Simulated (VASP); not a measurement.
Here is the system:

```
Al
1.0
    0.00000     2.06955     2.06955
    2.06955     0.00000     2.06955
    2.06955     2.06955     0.00000
Al
1
Direct
  0.00000   0.00000   0.00000
```

All values below come from RPBE GGA, VASP's PBE PAW potentials (set 64) (plane waves; VASP). Numerical set-up: 520 eV cut-off, 15×15×15 Γ-centred mesh, first-order Methfessel-Paxton smearing of 0.10 eV, potentials Al.

### Question
The job: Al (fcc), 1 atom, RPBE, static run, 520 eV, 15×15×15 Γ-centred mesh. Roughly how much core time does it take on a busy server core?

### Answer
About 20 core-seconds (one run on a shared machine, a rough figure). It had 120 irreducible k-points, 5 bands, up to 531 plane waves and 11 electronic steps.

The compound is Al in the fcc structure. This cell is one point of a volume scan, at 1.06 of the reference volume.
